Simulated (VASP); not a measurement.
# Gap, carriers and strain in GeMo

The runs below take GeMo at its given cell and follow the band edges through several levels. The cell is generated by rule, not measured, and may not be a known phase.

Method: PBE; plane waves and PAW (Mo_sv, Ge_d), in the first sound run; inputs show where later runs differ, in VASP 6.6.1.

The structure was built from a prototype and need not be the compound's stable phase.

### Step 1. Starting point

The structure is cubic, space group Fm-3m (No. 225). Conventional cell: a = 5.500 Å, b = 5.500 Å, c = 5.500 Å, α = 90.00°, β = 90.00°, γ = 90.00°. Mo has 6 Ge at 2.75 Å nearest. Nearest to Ge lie 6 Mo at 2.75 Å. Farther neighbours are not listed.

As a file:

```cif
data_structure
_symmetry_space_group_name_H-M 'P 1'
_symmetry_Int_Tables_number 1
_cell_length_a 3.8891
_cell_length_b 3.8891
_cell_length_c 3.8891
_cell_angle_alpha 60.000
_cell_angle_beta 60.000
_cell_angle_gamma 60.000
_cell_volume 41.59
loop_
_atom_site_label
_atom_site_type_symbol
_atom_site_fract_x
_atom_site_fract_y
_atom_site_fract_z
_atom_site_occupancy
Mo1 Mo 0.00000 0.00000 0.00000 1
Ge2 Ge 0.50000 0.50000 0.50000 1
```

### Step 2. Relaxation of the atoms

The cell is kept as given; the atoms are relaxed first, so that no residual force shifts the band edges.

Input file INCAR:

```
SYSTEM = GeMo
PREC = Accurate
ENCUT = 410
EDIFF = 1E-06
NELM = 100
ISMEAR = 0
SIGMA = 0.02
LREAL = .FALSE.
ALGO = Normal
GGA = PE
NBANDS = 20
LORBIT = 11
LWAVE = .FALSE.
LCHARG = .FALSE.
KPAR = 4
IBRION = 2
NSW = 40
ISIF = 2
EDIFFG = -0.005
```

Input file POSCAR:

```
GeMo
1.0
    0.0000000000      2.7500000000      2.7500000000
    2.7500000000      0.0000000000      2.7500000000
    2.7500000000      2.7500000000      0.0000000000
Mo Ge
1 1
Direct
    0.0000000000      0.0000000000      0.0000000000
    0.5000000000      0.5000000000      0.5000000000
```

Input file KPOINTS:

```
Automatic mesh
0
Gamma
8 8 8
0 0 0
```

The projector-augmented-wave data sets are Mo_sv and Ge_d (PBE family, release 64).

Started as:

```
mpirun -np 4 vasp_std
```

The log of the run:

```text
[banner, memory and clock lines left out]
running    4 mpi-ranks, on    1 nodes
 distrk:  each k-point on    1 cores,    4 groups
 distr:  one band on    1 cores,    1 groups

 POSCAR found type information on POSCAR MoGe
 POSCAR found :  2 types and       2 ions
 LDA part: xc-table for (Slater+PW92), standard interpolation
 POSCAR, INCAR and KPOINTS ok, starting setup
 FFT: planning ... GRIDC
 FFT: planning ... GRID_SOFT
 FFT: planning ... GRID
 WAVECAR not read
 entering main loop
       N       E                     dE             d eps       ncg     rms          rms(c)
DAV:   1     0.214589621630E+03    0.21459E+03   -0.13044E+04  1356   0.272E+03
DAV:   2     0.428598240564E+01   -0.21030E+03   -0.20464E+03  1216   0.587E+02
DAV:   3    -0.145352151544E+02   -0.18821E+02   -0.18221E+02  1304   0.117E+02
DAV:   4    -0.150720592333E+02   -0.53684E+00   -0.53511E+00  1284   0.207E+01
DAV:   5    -0.150805871358E+02   -0.85279E-02   -0.85223E-02  1312   0.296E+00    0.932E+00
DAV:   6    -0.141585468191E+02    0.92204E+00   -0.69650E+00  1288   0.154E+01    0.282E+00
DAV:   7    -0.139644326343E+02    0.19411E+00   -0.94626E-01  1360   0.777E+00    0.130E+00
DAV:   8    -0.139582348254E+02    0.61978E-02   -0.45121E-02  1412   0.213E+00    0.312E-01
DAV:   9    -0.139581159416E+02    0.11888E-03   -0.14936E-03  1316   0.423E-01    0.101E-01
DAV:  10    -0.139580720088E+02    0.43933E-04   -0.74684E-04  1468   0.384E-01    0.330E-02
DAV:  11    -0.139580752078E+02   -0.31989E-05   -0.53603E-05  1248   0.665E-02    0.127E-02
DAV:  12    -0.139580728596E+02    0.23482E-05   -0.68212E-06  1068   0.174E-02    0.157E-03
DAV:  13    -0.139580727846E+02    0.74988E-07   -0.37271E-07   648   0.578E-03
   1 F= -.13958073E+02 E0= -.13957220E+02  d E =-.139581E+02
 curvature:   0.00 expect dE= 0.000E+00 dE for cont linesearch  0.000E+00
 trial: gam= 0.00000 g(F)=  0.787E-58 g(S)=  0.000E+00 ort = 0.000E+00 (trialstep = 0.100E+01)
 search vector abs. value=  0.100E-09
 reached required accuracy - stopping structural energy minimisation
```

Run time: 4.6 s. Hardware: 4 MPI ranks of AMD EPYC 9R14 (Zen 4), shared host; peak memory 0.54 GiB; 16 s of CPU time.

The logs omit lines about the potential files and the build; timing stands in the text.

From OUTCAR (step 2):

```text
ion  position               nearest neighbor table
   1  0.000  0.000  0.000-   2 2.75   2 2.75   2 2.75   2 2.75   2 2.75   2 2.75
   2  0.500  0.500  0.500-   1 2.75   1 2.75   1 2.75   1 2.75   1 2.75   1 2.75

  LATTYP: Found a face centered cubic cell.
 ALAT       =     5.5000000000

 Subroutine GETGRP returns: Found 48 space group operations
 (whereof 48 operations were pure point group operations)

The static configuration has the point symmetry O_h .

 Found     29 irreducible k-points:

   k-points           NKPTS =     29   k-points in BZ     NKDIM =     29   number of bands    NBANDS=     20

   dimension x,y,z NGX =    28 NGY =   28 NGZ =   28
   dimension x,y,z NGXF=    56 NGYF=   56 NGZF=   56

   ENCUT  =  410.0 eV  30.13 Ry    5.49 a.u.   6.42  6.42  6.42*2*pi/ulx,y,z

   NELECT =      28.0000    total number of electrons

 k-points in reciprocal lattice and weights: Automatic mesh
   0.00000000  0.00000000  0.00000000       0.002
   0.12500000  0.00000000  0.00000000       0.016
   0.25000000  0.00000000  0.00000000       0.016
   0.37500000  0.00000000  0.00000000       0.016
   0.50000000  0.00000000  0.00000000       0.008
   0.12500000  0.12500000  0.00000000       0.012
   0.25000000  0.12500000  0.00000000       0.047
   0.37500000  0.12500000  0.00000000       0.047
   0.50000000  0.12500000  0.00000000       0.047
[...]
-0.37500000  0.50000000  0.12500000       0.023
  -0.25000000  0.50000000  0.25000000       0.012

 average (electrostatic) potential at core
       1 -74.9694       2 -71.9172

 E-fermi :   7.0966

 k-point     1 :       0.0000    0.0000    0.0000
  band No.  band energies     occupation
    ...
     11       5.9719      2.00000
     12       5.9719      2.00000
     13       5.9719      2.00000
     14       6.3347      2.00000
     15       6.3347      2.00000
     16       9.3151      0.00000
     17       9.3151      0.00000
     18       9.3151      0.00000
     19      13.1852      0.00000
     20      15.6567      0.00000

 k-point     2 :       0.1250    0.0000    0.0000
  band No.  band energies     occupation
    ...
     11       5.5764      2.00000
     12       5.7664      2.00000
     13       5.7664      2.00000
     14       6.2102      2.00000
     15       6.2102      2.00000
     16       8.5917      0.00000
     17      10.0240      0.00000
     18      10.0241      0.00000
     19      14.2016      0.00000
     20      15.7167      0.00000

 k-point     3 :       0.2500    0.0000    0.0000
  band No.  band energies     occupation
    ...
     11       4.3494      2.00000
     12       5.0310      2.00000
     13       5.0311      2.00000
     14       6.5754      2.00000
     15       6.5754      2.00000
     16       7.9801      0.00000
     17      11.4139      0.00000
     18      11.4139      0.00000
     19      13.7699      0.00000
     20      16.8526      0.00000

  Total       -5.3338055     -5.3338055     -5.3338055     -0.0000000      0.0000000     -0.0000000
  in kB     -205.4564027   -205.4564027   -205.4564027     -0.0000000      0.0000000     -0.0000000
  external PRESSURE =    -205.4564027 kB  Pullay stress =       0.0000000 kB

  energy-cutoff  :      410.00
  volume of cell :       41.59
      direct lattice vectors                 reciprocal lattice vectors
     0.000000000  2.750000000  2.750000000    -0.181818182  0.181818182  0.181818182
     2.750000000  0.000000000  2.750000000     0.181818182 -0.181818182  0.181818182
     2.750000000  2.750000000  0.000000000     0.181818182  0.181818182 -0.181818182

 POSITION                                       TOTAL-FORCE (eV/Angst)
 -----------------------------------------------------------------------------------
      0.00000      0.00000      0.00000         0.000000      0.000000      0.000000
      2.75000      2.75000      2.75000        -0.000000     -0.000000     -0.000000
 -----------------------------------------------------------------------------------
    total drift:                                0.000000      0.000000      0.000000

  FREE ENERGIE OF THE ION-ELECTRON SYSTEM (eV)
  ---------------------------------------------------
  free  energy   TOTEN  =       -13.9580727846 eV

  energy  without entropy=      -13.9563668583  energy(sigma->0) =      -13.95721982

 reached required accuracy - stopping structural energy minimisation

 total charge
# of ion       s       p       d       tot
------------------------------------------
    1        2.198   6.072   3.862  12.132
    2        1.131   1.165  10.025  12.321
--------------------------------------------------
tot          3.328   7.237  13.887  24.453

[... 3 further parts left out ...]
```

The k-mesh is coarse for a metal. The run keeps the 48 symmetry operations of its start, so it cannot find a distortion of lower symmetry.

The forces vanish from the start, and no atom moves.

This step gave:

```
SCF cycles              : 13
electrons               : 28
bands                   : 20
irreducible k-points    : 29
symmetry operations     : 48
free energy (TOTEN)     : -13.96 eV
energy at zero smearing : -13.96 eV
Fermi energy            : 7.097 eV
pressure                : -20.55 GPa
metallic                : yes
```

### Step 3. Bands on a dense mesh

A dense even mesh and a path are solved together, since either alone can miss a band edge.

INCAR, as its differences from that of step 2:

```diff
@@ -10,3 +10,3 @@
 GGA = PE
-NBANDS = 20
+NBANDS = 26
 LORBIT = 11
@@ -15,5 +15,2 @@
 KPAR = 4
-IBRION = 2
-NSW = 40
 ISIF = 2
-EDIFFG = -0.005
```

POSCAR is that of step 2.

Input file KPOINTS:

```
Automatic mesh
0
Gamma
12 12 12
0 0 0
```

Input file KPOINTS_OPT:

```
Line mode
24
Line-mode
Reciprocal
  0.00000000   0.00000000   0.00000000 GAMMA
  0.50000000   0.00000000   0.50000000 X

  0.50000000   0.00000000   0.50000000 X
  0.50000000   0.25000000   0.75000000 W

  0.50000000   0.25000000   0.75000000 W
  0.37500000   0.37500000   0.75000000 K

  0.37500000   0.37500000   0.75000000 K
  0.00000000   0.00000000   0.00000000 GAMMA

  0.00000000   0.00000000   0.00000000 GAMMA
  0.50000000   0.50000000   0.50000000 L

  0.50000000   0.50000000   0.50000000 L
  0.62500000   0.25000000   0.62500000 U

  0.62500000   0.25000000   0.62500000 U
  0.50000000   0.25000000   0.75000000 W

  0.50000000   0.25000000   0.75000000 W
  0.50000000   0.50000000   0.50000000 L

  0.50000000   0.50000000   0.50000000 L
  0.37500000   0.37500000   0.75000000 K

  0.62500000   0.25000000   0.62500000 U
  0.50000000   0.00000000   0.50000000 X
```

Started as:

```
mpirun -np 4 vasp_std
```

The log of the run:

```text
[... set-up lines as in an earlier step ...]
 entering main loop
       N       E                     dE             d eps       ncg     rms          rms(c)
DAV:   1     0.195197817929E+03    0.19520E+03   -0.12056E+04  4866   0.205E+03
DAV:   2     0.278376364796E+01   -0.19241E+03   -0.18245E+03  3910   0.472E+02
DAV:   3    -0.147142788275E+02   -0.17498E+02   -0.17197E+02  4240   0.906E+01
DAV:   4    -0.150868657700E+02   -0.37259E+00   -0.37216E+00  4248   0.134E+01
DAV:   5    -0.150909521825E+02   -0.40864E-02   -0.40862E-02  4204   0.165E+00    0.931E+00
DAV:   6    -0.141539592279E+02    0.93699E+00   -0.43831E+00  4086   0.118E+01    0.279E+00
DAV:   7    -0.139775996690E+02    0.17636E+00   -0.66238E-01  4710   0.595E+00    0.129E+00
DAV:   8    -0.139675170600E+02    0.10083E-01   -0.33826E-02  4482   0.137E+00    0.360E-01
DAV:   9    -0.139670753035E+02    0.44176E-03   -0.21206E-03  4324   0.335E-01    0.934E-02
DAV:  10    -0.139670538982E+02    0.21405E-04   -0.56552E-04  4938   0.260E-01    0.351E-02
DAV:  11    -0.139670534923E+02    0.40592E-06   -0.49049E-05  4178   0.425E-02    0.117E-02
DAV:  12    -0.139670522293E+02    0.12629E-05   -0.36436E-06  4088   0.185E-02    0.193E-03
DAV:  13    -0.139670521823E+02    0.46996E-07   -0.36313E-07  2094   0.460E-03
   1 F= -.13967052E+02 E0= -.13966742E+02  d E =-.619682E-03
 Start KPOINTS_OPT (optional k-point list driver)
k-point batch [1-72\240]
       N       E                     dE             ncg
DAV:   1    -0.145117465800E+05   -0.70519E+05     4856
DAV:   2    -0.283952489092E+05   -0.13884E+05     3892
DAV:   3    -0.296028468350E+05   -0.12076E+04     4366
DAV:   4    -0.296292174416E+05   -0.26371E+02     4280
DAV:   5    -0.296295157553E+05   -0.29831E+00     4226
DAV:   6    -0.296295220455E+05   -0.62902E-02     4314
DAV:   7    -0.296295222297E+05   -0.18420E-03     4274
DAV:   8    -0.296295222351E+05   -0.53527E-05     3270
DAV:   9    -0.296295222357E+05   -0.61756E-06     2348
[...]
k-point batch [217-240\240]
       N       E                     dE             ncg
DAV:   1     0.372163278474E+05   -0.27511E+05     1620
DAV:   2     0.325082649801E+05   -0.47081E+04     1250
DAV:   3     0.320625796789E+05   -0.44569E+03     1566
DAV:   4     0.320521008199E+05   -0.10479E+02     1388
DAV:   5     0.320519827786E+05   -0.11804E+00     1456
DAV:   6     0.320519803304E+05   -0.24482E-02     1358
DAV:   7     0.320519802611E+05   -0.69268E-04     1490
DAV:   8     0.320519802591E+05   -0.20845E-05     1006
DAV:   9     0.320519802588E+05   -0.24065E-06      768
```

It took 29 s on 4 MPI ranks; peak memory 0.76 GiB; 1.9 min of CPU time.

OUTCAR, selected parts (step 3):

```text
The static configuration has the point symmetry O_h .

 Found     72 irreducible k-points:

   k-points           NKPTS =     72   k-points in BZ     NKDIM =     72   number of bands    NBANDS=     26

   NELECT =      28.0000    total number of electrons

 E-fermi :   7.0562

 k-point     1 :       0.0000    0.0000    0.0000
  band No.  band energies     occupation
    ...
     11       5.9473      2.00000
     12       5.9473      2.00000
     13       5.9473      2.00000
     14       6.3062      2.00000
     15       6.3062      2.00000
     16       9.3189      0.00000
     17       9.3189      0.00000
     18       9.3189      0.00000
     19      13.1868      0.00000
     20      15.6627      0.00000
    ...

 k-point     2 :       0.0833    0.0000    0.0000
  band No.  band energies     occupation
    ...
     11       5.7794      2.00000
     12       5.9146      2.00000
     13       5.9146      2.00000
     14       6.1679      2.00000
     15       6.1679      2.00000
     16       8.9197      0.00000
     17       9.6600      0.00000
     18       9.6600      0.00000
     19      13.7394      0.00000
     20      15.7004      0.00000
    ...

  Total       -5.3467429     -5.3467429     -5.3467429      0.0000000      0.0000000      0.0000000
  in kB     -205.9547455   -205.9547455   -205.9547455      0.0000000      0.0000000      0.0000000
  external PRESSURE =    -205.9547455 kB  Pullay stress =       0.0000000 kB

  FREE ENERGIE OF THE ION-ELECTRON SYSTEM (eV)
  ---------------------------------------------------
  free  energy   TOTEN  =       -13.9670521823 eV

  energy  without entropy=      -13.9664325006  energy(sigma->0) =      -13.96674234

 total charge
# of ion       s       p       d       tot
------------------------------------------
    1        2.202   6.073   3.848  12.123
    2        1.131   1.169  10.024  12.323
--------------------------------------------------
tot          3.333   7.241  13.873  24.447

[... 7 parts as in an earlier step ...]

[... 6 further parts left out ...]
```

This step gave:

```yaml
bands: 26
irreducible_k_points: 72
free_energy_toten: -13.97 eV
energy_at_zero_smearing: -13.97 eV
fermi_energy: 7.056 eV
pressure: -20.60 GPa
```

Electronic bands along the path, in eV, zero at the Fermi level; # counts the bands kept:

```csv
point,#2,#3,#4,#5,#6,#7,#8,#9
Γ,-1.11,-1.11,-1.11,-0.75,-0.75,2.26,2.26,2.26
0.52 of the way,-3.23,-1.79,-1.06,-1.06,-0.45,2.20,2.20,3.01
X,-3.17,-2.27,-0.16,-0.05,-0.05,0.56,0.56,1.82
0.52 of the way,-3.14,-2.59,-1.97,0.35,0.56,0.68,0.95,1.79
W,-2.96,-2.96,-2.77,0.56,0.73,0.73,1.16,1.71
0.48 of the way,-3.17,-3.06,-2.32,0.15,0.41,0.95,1.53,2.06
K,-3.30,-3.10,-1.95,-0.32,0.33,1.05,1.65,2.72
0.52 of the way,-3.03,-2.29,-2.19,-0.63,-0.08,1.51,2.44,5.70
Γ,-1.11,-1.11,-1.11,-0.75,-0.75,2.26,2.26,2.26
0.48 of the way,-2.59,-1.98,-1.98,-0.55,-0.55,0.93,4.22,4.22
L,-5.03,-2.77,-2.77,0.17,0.17,1.00,4.57,6.58
0.48 of the way,-4.54,-2.83,-2.54,0.08,0.18,0.85,3.53,4.67
U,-3.30,-3.10,-1.95,-0.32,0.33,1.05,1.65,2.72
0.48 of the way,-3.19,-3.07,-2.27,0.09,0.39,0.96,1.56,2.13
W,-2.96,-2.96,-2.77,0.56,0.73,0.73,1.16,1.71
0.52 of the way,-4.39,-2.83,-2.51,0.13,0.16,0.81,3.43,3.77
L,-5.03,-2.77,-2.77,0.17,0.17,1.00,4.57,6.58
0.48 of the way,-4.54,-2.83,-2.54,0.08,0.18,0.85,3.53,4.67
K,-3.30,-3.10,-1.95,-0.32,0.33,1.05,1.65,2.72
jump to U,-3.30,-3.10,-1.95,-0.32,0.33,1.05,1.65,2.72
0.52 of the way,-3.16,-2.49,-1.13,-0.34,0.51,0.68,1.15,1.80
X,-3.17,-2.27,-0.16,-0.05,-0.05,0.56,0.56,1.82
```

Of the projections kept (Mo, Ge), the largest for each band there; the rest of the weight can lie on other orbitals:

```csv
point,#2,#3,#4,#5,#6,#7,#8,#9
Γ,Mo 0.97,Mo 0.97,Mo 0.97,Mo 0.94,Mo 0.94,Ge 0.94,Ge 0.94,Ge 0.94
X,Ge 0.76,Mo 0.95,Mo 0.96,Ge 0.85,Ge 0.85,Mo 1.00,Mo 1.00,Mo 0.90
W,Mo 0.58,Mo 0.58,Mo 0.64,Mo 1.00,Mo 0.81,Mo 0.81,Mo 0.88,Mo 0.86
K,Mo 0.63,Ge 0.55,Mo 0.70,Mo 0.81,Mo 1.00,Mo 0.93,Mo 0.88,Mo 0.65
Γ,Mo 0.97,Mo 0.97,Mo 0.97,Mo 0.94,Mo 0.94,Ge 0.94,Ge 0.94,Ge 0.94
L,Mo 0.57,Mo 0.74,Mo 0.74,Mo 0.99,Mo 0.99,Mo 0.94,Ge 0.79,Mo 0.53
```

The electronic bands as a text plot (rows in eV, shown from -8.0 to 4.0 only):

```
    3.8 |       *         *          *      **       **     *
    3.3 |     **         *      *             *      *     *
    2.8 |  ***          *           *        * *    *        *
    2.3 |*****  *      *    ********            *  *        * *
    1.8 |     *  ********* *  ***  *          ******         ****
    1.3 |      *    *** ******      **         * **          * *
    0.8 |       ********              ********* ************* ***
    0.3 |         ***  *******           ********* **************
   -0.2 |    ******     ** ** *       ***    ****           *****
   -0.7 |**** **  *          *********                          *
   -1.2 |*****                  *****                          *
   -1.7 |   **     *           *    **         *              *
   -2.2 |  *  *******  ****  **      ***     ** *   *      ***  *
   -2.7 |   *       ***   *** *       * ******   ************  *
   -3.2 |    *  **********   *                **** *         ****
   -3.7 |     **         ** *          *      *     *       **
   -4.2 |                  *            *    *       *     *
   -4.7 |                                  **         ** **
   -5.2 |                                **             *
   -5.7 |
   -6.2 |
   -6.7 |
   -7.2 |
   -7.7 |                                 *             *
         Γ       X    W  K        Γ      L     U  W     L   K|U X
```

At -20.6 GPa the cell is away from the equilibrium volume of this level: left free, it would shrink.

(Continued in part 2 of 3.)

[Lines on the potential files, build, host, timing and source positions are cut from VASP's logs without a mark.]

[Logs are printed without paths, hosts, clocks, repeated set-up lines and the standing remarks that a program may print on its own settings, such as how far it seeks lower states.]

[Hosts, paths, dates, database ids (printed as entryN), source tags and the programs' standing remarks are cut or masked in the printed files.]

[In band tables of VASP the shares of atoms and orbitals are scaled to a sum of 1 inside the atoms' spheres.]
